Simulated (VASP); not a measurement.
Given:

```
ZnCl2
1.0
   -2.86302     2.86302     5.05717
    2.86302    -2.86302     5.05717
    2.86302     2.86302    -5.05717
Zn Cl
2 4
Direct
  0.75000   0.25000   0.50000
  0.00000   0.00000   0.00000
  0.10763   0.12500   0.48263
  0.87500   0.35763   0.98263
  0.64237   0.62500   0.51737
  0.37500   0.89237   0.01737
```

These are PBEsol GGA, VASP's PBE PAW potentials (set 64) (plane waves; VASP) values and carry that method's errors. Numerical set-up: 300 eV cut-off, 5×5×5 Γ-centred mesh, Gaussian smearing of 0.010 eV, potentials Zn Cl.

At this cut-off the stress carries a Pulay error, which pulls relaxed volumes low.

Give the stress tensor in GPa (positive for a compressed cell).

```
-3.38   0.00   0.00
 0.00  -3.38   0.00
 0.00   0.00  -2.90
```
The pressure is its mean diagonal, -3.22 GPa.

The structure comes from a computed database's ZnCl2 entry (I-42d); how it stands against other phases isn't given here. The cell was not relaxed at this level.
